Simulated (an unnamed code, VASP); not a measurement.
# Hf2NO2: VASP beside the unnamed code

Aim: how closely do two programs agree when they are given the same cell, functional and k mesh? The cell is taken from a series of runs on this material, whose earlier steps may have relaxed, scaled, displaced or heated it; both programs get it as it stands.

Main program and level: unnamed code; plane waves, with VASP 6.6.1 beside it; PBEsol.

## (1) The structure

The cell holds 5 atoms: 1 N, 2 Hf and 2 O. Cell: a = 3.195 Å, b = 3.195 Å, c = 32.600 Å, α = 90.0°, β = 90.0°, γ = 120.0°. Vacuum lies along c.

As a file:

```cif
data_structure
_symmetry_space_group_name_H-M 'P 1'
_symmetry_Int_Tables_number 1
_cell_length_a 3.1946
_cell_length_b 3.1946
_cell_length_c 32.6000
_cell_angle_alpha 90.000
_cell_angle_beta 90.000
_cell_angle_gamma 120.000
_cell_volume 288.12
loop_
_atom_site_label
_atom_site_type_symbol
_atom_site_fract_x
_atom_site_fract_y
_atom_site_fract_z
_atom_site_occupancy
N1 N 0.00000 0.00000 0.30675 1
Hf2 Hf 0.33333 0.66667 0.34739 1
Hf3 Hf 0.66667 0.33333 0.26611 1
O4 O 0.66667 0.33333 0.37754 1
O5 O 0.33333 0.66667 0.23596 1
```

## (2) VASP: zone-centre phonons, PBEsol

Second derivatives magnify differences that forces hide, and they need a tight electronic threshold.

Lines of VASP's logs that name or quote its potential files are left out.

File INCAR:

```
SYSTEM = Hf2NO2
PREC = Accurate
ENCUT = 600
EDIFF = 1E-08
NELM = 120
ISMEAR = 1
SIGMA = 0.2
LREAL = .FALSE.
ALGO = Normal
GGA = PS
NBANDS = 24
LASPH = .TRUE.
LORBIT = 11
LWAVE = .FALSE.
LCHARG = .FALSE.
ISIF = 2
IBRION = 8
GGA_COMPAT = .FALSE.
NELMDL = -8
KPAR = 2
```

File POSCAR:

```
Hf2NO2
1.0
    3.1945531815      0.0000000000      0.0000000000
   -1.5972765908      2.7665642089      0.0000000000
    0.0000000000      0.0000000000     32.6000000000
N Hf O
1 2 2
Direct
    0.0000000000      0.0000000000      0.3067484663
    0.3333333333      0.6666666667      0.3473915091
    0.6666666667      0.3333333333      0.2661054235
    0.6666666667      0.3333333333      0.3775401794
    0.3333333333      0.6666666667      0.2359567533
```

File KPOINTS:

```
Automatic mesh
0
Gamma
12 12 1
0 0 0
```

Potentials, in the order of the species: N, Hf_pv and O (PBE family, release 64).

On the command line:

```bash
$ mpirun -np 2 vasp_std
```

Numbers of over 12 decimals in the logs are rounded to 6 here.

What it wrote:

```text
[banner, memory and clock lines left out]
running    2 mpi-ranks, on    1 nodes
 distrk:  each k-point on    1 cores,    2 groups
 distr:  one band on    1 cores,    1 groups

 POSCAR found type information on POSCAR N HfO
 POSCAR found :  3 types and       5 ions
|                                                                             |
|               ----> ADVICE to this user running VASP <----                  |
|                                                                             |
|     You enforced a specific xc type in the INCAR file but a different       |
|     [... a line on the potential file left out ...]
|     I HOPE YOU KNOW WHAT YOU ARE DOING!                                     |
|                                                                             |

 LDA part: xc-table for (Slater+PW92), standard interpolation
 POSCAR, INCAR and KPOINTS ok, starting setup
 FFT: planning ... GRIDC
 FFT: planning ... GRID_SOFT
 FFT: planning ... GRID
 WAVECAR not read
 entering main loop
       N       E                     dE             d eps       ncg     rms          rms(c)
DAV:   1     0.300144856464E+03    0.30014E+03   -0.18720E+04  1104   0.133E+03
DAV:   2    -0.201184857221E+02   -0.32026E+03   -0.31438E+03  1288   0.298E+02
DAV:   3    -0.600637730024E+02   -0.39945E+02   -0.39740E+02  1120   0.103E+02
DAV:   4    -0.609959806603E+02   -0.93221E+00   -0.92939E+00  1216   0.179E+01
DAV:   5    -0.610128239661E+02   -0.16843E-01   -0.16835E-01  1176   0.228E+00
DAV:   6    -0.610134608062E+02   -0.63684E-03   -0.63676E-03  1240   0.445E-01
DAV:   7    -0.610134856599E+02   -0.24854E-04   -0.24852E-04  1200   0.791E-02
DAV:   8    -0.610134868592E+02   -0.11994E-05   -0.11988E-05  1248   0.174E-02    0.770E+01
DAV:   9    -0.538694739743E+02    0.71440E+01   -0.41752E+01  1144   0.359E+01    0.628E+01
DAV:  10    -0.539241656404E+02   -0.54692E-01   -0.74137E+00  1112   0.179E+01    0.121E+01
DAV:  11    -0.535701248072E+02    0.35404E+00   -0.25406E+00  1152   0.103E+01    0.224E+00
DAV:  12    -0.535618560186E+02    0.82688E-02   -0.18415E-01  1160   0.299E+00    0.242E+00
DAV:  13    -0.535617461579E+02    0.10986E-03   -0.65811E-02  1176   0.157E+00    0.167E+00
DAV:  14    -0.535589940498E+02    0.27521E-02   -0.16762E-02  1184   0.856E-01    0.311E-01
[...]
DAV:  25    -0.535610558883E+02   -0.54309E-05   -0.14210E-07  1088   0.148E-03    0.141E-03
DAV:  26    -0.535610579417E+02   -0.20534E-05   -0.41017E-08   960   0.747E-04    0.605E-04
DAV:  27    -0.535610596068E+02   -0.16651E-05   -0.39385E-08   936   0.535E-04    0.127E-04
DAV:  28    -0.535610600505E+02   -0.44362E-06   -0.40531E-09   848   0.229E-04    0.613E-05
DAV:  29    -0.535610604440E+02   -0.39350E-06   -0.99978E-10   784   0.205E-04    0.209E-04
DAV:  30    -0.535610605050E+02   -0.61034E-07    0.15167E-10   712   0.911E-05    0.543E-05
DAV:  31    -0.535610605553E+02   -0.50271E-07   -0.30180E-11   680   0.104E-04    0.131E-05
DAV:  32    -0.535610605642E+02   -0.88830E-08    0.33488E-10   656   0.414E-05
   1 F= -.53561061E+02 E0= -.53558046E+02  d E =-.904433E-02
 Linear response reoptimize wavefunctions to high precision
DAV:   1    -0.535610605699E+02   -0.57107E-08    0.38348E-10   720   0.198E-05
DAV:   2    -0.535610605699E+02   -0.61846E-10    0.39696E-10   528   0.780E-06
 Linear response DOF=           6
 Linear response progress:
  Degree of freedom:   1/  6
       N       E                     dE             d eps       ncg     rms          rms(c)
RMM:   1    -0.230904656579E+00   -0.23090E+00    0.14467E-01  4517   0.226E+00
RMM:   2    -0.228233549077E+00    0.26711E-02   -0.97902E-03  3555   0.405E-01    0.703E-01
RMM:   3    -0.229181323214E+00   -0.94777E-03   -0.16959E-03  3423   0.155E-01    0.427E-01
RMM:   4    -0.230721166356E+00   -0.15398E-02   -0.92275E-04  3271   0.144E-01    0.370E-02
RMM:   5    -0.230447995755E+00    0.27317E-03   -0.60915E-05  3473   0.351E-02    0.219E-02
[...]
RMM:   9    -0.230318677496E+00    0.18690E-05    0.21739E-08  3618   0.464E-04    0.150E-03
RMM:  10    -0.230316335103E+00    0.23424E-05    0.56406E-08  3515   0.367E-04    0.133E-04
RMM:  11    -0.230315809809E+00    0.52529E-06   -0.12247E-08  3625   0.898E-05    0.197E-04
RMM:  12    -0.230315646034E+00    0.16378E-06    0.78507E-09  3786   0.453E-05    0.237E-05
RMM:  13    -0.230315532749E+00    0.11328E-06    0.10814E-09  3545   0.165E-05    0.706E-06
RMM:  14    -0.230315541333E+00   -0.85841E-08   -0.79385E-09  3442   0.533E-06    0.715E-06
 first order change of Fermi-energy  -0.46491E-03
 force on displaced ion       1 direction 1 : -11.705   0.000   0.000
 Linear response progress:
  Degree of freedom:   2/  6
       N       E                     dE             d eps       ncg     rms          rms(c)
RMM:   1    -0.264533413359E+00   -0.26453E+00    0.14292E-01  2008   0.229E+00
RMM:   2    -0.260312020375E+00    0.42214E-02   -0.12041E-02  1591   0.438E-01    0.111E+00
RMM:   3    -0.260948484825E+00   -0.63646E-03   -0.19034E-03  1437   0.172E-01    0.621E-01
RMM:   4    -0.262307671818E+00   -0.13592E-02   -0.97303E-04  1469   0.141E-01    0.112E-01
RMM:   5    -0.262279848299E+00    0.27824E-04   -0.15541E-04  1510   0.624E-02    0.433E-02
RMM:   6    -0.262130959859E+00    0.14889E-03   -0.17546E-05  1583   0.235E-02    0.104E-02
[...]
RMM:  11    -0.210139556823E+00   -0.17695E-06   -0.90876E-07  7391   0.174E-04    0.547E-05
RMM:  12    -0.210139521078E+00    0.35745E-07   -0.59591E-07  7922   0.943E-05    0.186E-05
RMM:  13    -0.210139525630E+00   -0.45518E-08   -0.32754E-07  7861   0.537E-05    0.852E-06
RMM:  14    -0.210139538195E+00   -0.12566E-07   -0.24927E-07  7507   0.347E-05    0.310E-06
RMM:  15    -0.210139547319E+00   -0.91238E-08   -0.13211E-07  7728   0.213E-05    0.277E-06
RMM:  16    -0.210139547104E+00    0.21478E-09   -0.98300E-08  6362   0.131E-05    0.159E-06
 first order change of Fermi-energy  -0.29606E-04
 force on displaced ion       2 direction 1 :  -7.796   0.001   0.002
 Linear response progress:
  Degree of freedom:   4/  6
       N       E                     dE             d eps       ncg     rms          rms(c)
RMM:   1    -0.302665666759E+00   -0.30267E+00    0.30739E+00  1068   0.992E+00
RMM:   2    -0.297775460597E+00    0.48902E-02   -0.49628E-02  1376   0.128E+00    0.586E-01
RMM:   3    -0.296759331403E+00    0.10161E-02   -0.35295E-03  1586   0.270E-01    0.385E-01
RMM:   4    -0.296044314671E+00    0.71502E-03   -0.36667E-04  1777   0.161E-01    0.190E-01
RMM:   5    -0.295827616265E+00    0.21670E-03   -0.21248E-04  2024   0.726E-02    0.429E-02
RMM:   6    -0.295868486732E+00   -0.40870E-04    0.11035E-04  1639   0.352E-02    0.283E-02
RMM:   7    -0.295934533147E+00   -0.66046E-04    0.14038E-05  1769   0.167E-02    0.133E-02
RMM:   8    -0.295928610320E+00    0.59228E-05    0.21959E-06  1805   0.704E-03    0.716E-03
RMM:   9    -0.295929732663E+00   -0.11223E-05    0.20095E-05  1721   0.495E-03    0.207E-03
RMM:  10    -0.295931403578E+00   -0.16709E-05    0.94769E-06  1712   0.248E-03    0.124E-03
RMM:  11    -0.295935946947E+00   -0.45434E-05   -0.17855E-06  1718   0.377E-03    0.914E-04
RMM:  12    -0.295936205461E+00   -0.25851E-06   -0.87270E-06  1857   0.135E-03    0.405E-04
RMM:  13    -0.295937765218E+00   -0.15598E-05    0.13159E-06  1731   0.130E-03    0.513E-04
RMM:  14    -0.295938375507E+00   -0.61029E-06   -0.43616E-06  1858   0.440E-04    0.189E-04
RMM:  15    -0.295938801359E+00   -0.42585E-06   -0.13828E-06  1673   0.722E-04    0.213E-04
RMM:  16    -0.295938853194E+00   -0.51835E-07   -0.67948E-07  1771   0.163E-04    0.126E-04
RMM:  17    -0.295938768247E+00    0.84947E-07   -0.10304E-06  1682   0.237E-04    0.860E-05
RMM:  18    -0.295938846463E+00   -0.78216E-07   -0.64410E-07  1694   0.123E-04    0.224E-05
RMM:  19    -0.295938844072E+00    0.23912E-08   -0.13039E-07  1697   0.797E-05    0.388E-05
RMM:  20    -0.295938893559E+00   -0.49488E-07   -0.11811E-07  1700   0.917E-05    0.156E-05
RMM:  21    -0.295938914851E+00   -0.21292E-07   -0.16432E-07  1618   0.322E-05    0.981E-06
RMM:  22    -0.295938918570E+00   -0.37186E-08   -0.56207E-08  1703   0.357E-05    0.615E-06
 first order change of Fermi-energy   0.52896E+01
 force on displaced ion       2 direction 3 :  -0.000   0.000 -29.394
 Linear response progress:
  Degree of freedom:   5/  6
       N       E                     dE             d eps       ncg     rms          rms(c)
RMM:   1    -0.363425049509E+00   -0.36343E+00    0.30982E-01  8089   0.339E+00
RMM:   2    -0.356966032251E+00    0.64590E-02   -0.14773E-02  5560   0.616E-01    0.892E-01
RMM:   3    -0.358460438130E+00   -0.14944E-02   -0.17858E-03  6146   0.187E-01    0.519E-01
RMM:   4    -0.360486331447E+00   -0.20259E-02   -0.71601E-04  5611   0.154E-01    0.396E-02
RMM:   5    -0.360375081672E+00    0.11125E-03   -0.85523E-05  6157   0.346E-02    0.260E-02
RMM:   6    -0.360255696027E+00    0.11939E-03   -0.57030E-06  6109   0.129E-02    0.143E-02
RMM:   7    -0.360234313079E+00    0.21383E-04   -0.11928E-06  6298   0.423E-03    0.761E-03
RMM:   8    -0.360230412527E+00    0.39006E-05   -0.75806E-07  6534   0.132E-03    0.408E-03
RMM:   9    -0.360229630388E+00    0.78214E-06   -0.82757E-07  6248   0.679E-04    0.711E-04
RMM:  10    -0.360228299045E+00    0.13313E-05   -0.57445E-07  6478   0.306E-04    0.153E-04
RMM:  11    -0.360228576459E+00   -0.27741E-06   -0.43480E-07  6841   0.655E-05    0.761E-05
RMM:  12    -0.360228657386E+00   -0.80927E-07   -0.29236E-08  6420   0.289E-05    0.359E-05
RMM:  13    -0.360228619531E+00    0.37855E-07   -0.56106E-08  6914   0.108E-05    0.142E-05
RMM:  14    -0.360228656865E+00   -0.37334E-07   -0.13707E-08  5670   0.648E-06    0.193E-06
RMM:  15    -0.360228654995E+00    0.18695E-08    0.40558E-09  4656   0.310E-06    0.161E-06
 first order change of Fermi-energy  -0.44389E-04
 force on displaced ion       4 direction 1 :  -7.683   0.002   0.001
 Linear response progress:
  Degree of freedom:   6/  6
       N       E                     dE             d eps       ncg     rms          rms(c)
RMM:   1    -0.400400520697E+00   -0.40040E+00    0.29415E-01  2031   0.327E+00
RMM:   2    -0.393965284044E+00    0.64352E-02   -0.12469E-02  1493   0.535E-01    0.730E-01
RMM:   3    -0.394560581742E+00   -0.59530E-03   -0.23427E-03  1587   0.212E-01    0.486E-01
RMM:   4    -0.395970407487E+00   -0.14098E-02   -0.22108E-03  1512   0.203E-01    0.937E-02
RMM:   5    -0.395467421141E+00    0.50299E-03   -0.17932E-04  1455   0.532E-02    0.295E-02
RMM:   6    -0.395148836712E+00    0.31858E-03   -0.20555E-05  1551   0.254E-02    0.104E-02
RMM:   7    -0.395108445061E+00    0.40392E-04    0.10872E-05  1579   0.688E-03    0.715E-03
RMM:   8    -0.395082493977E+00    0.25951E-04    0.70041E-07  1589   0.300E-03    0.389E-03
RMM:   9    -0.395028733288E+00    0.53761E-04    0.13627E-06  1613   0.486E-03    0.202E-03
RMM:  10    -0.395031529473E+00   -0.27962E-05    0.55633E-07  1576   0.120E-03    0.105E-03
RMM:  11    -0.395000247842E+00    0.31282E-04   -0.24613E-06  1649   0.431E-03    0.626E-04
RMM:  12    -0.394995479316E+00    0.47685E-05    0.50715E-07  1547   0.813E-04    0.357E-04
RMM:  13    -0.394987609549E+00    0.78698E-05   -0.15214E-07  1715   0.118E-03    0.159E-04
RMM:  14    -0.394987403971E+00    0.20558E-06   -0.35526E-07  1679   0.473E-04    0.148E-04
RMM:  15    -0.394986431682E+00    0.97229E-06    0.53630E-07  1704   0.539E-04    0.646E-05
RMM:  16    -0.394986473335E+00   -0.41653E-07    0.14225E-07  1629   0.115E-04    0.335E-05
RMM:  17    -0.394986188085E+00    0.28525E-06    0.23483E-08  1669   0.160E-04    0.206E-05
RMM:  18    -0.394986180687E+00    0.73979E-08    0.52860E-08  1615   0.710E-05    0.108E-05
 first order change of Fermi-energy  -0.35918E+01
 force on displaced ion       4 direction 3 :   0.000   0.000 -15.492
 Linear response finished
```

[end of part 1 of 3]

[Lines on the potential files, build, host, timing and source positions are cut from VASP's logs without a mark.]

[Logs are printed without paths, hosts, clocks, repeated set-up lines and the standing remarks that a program may print on its own settings, such as how far it seeks lower states.]

[Hosts, paths, dates, database ids (printed as entryN), source tags and the programs' standing remarks are cut or masked in the printed files.]

[VASP runs that did not converge can be left out without a line of their own.]
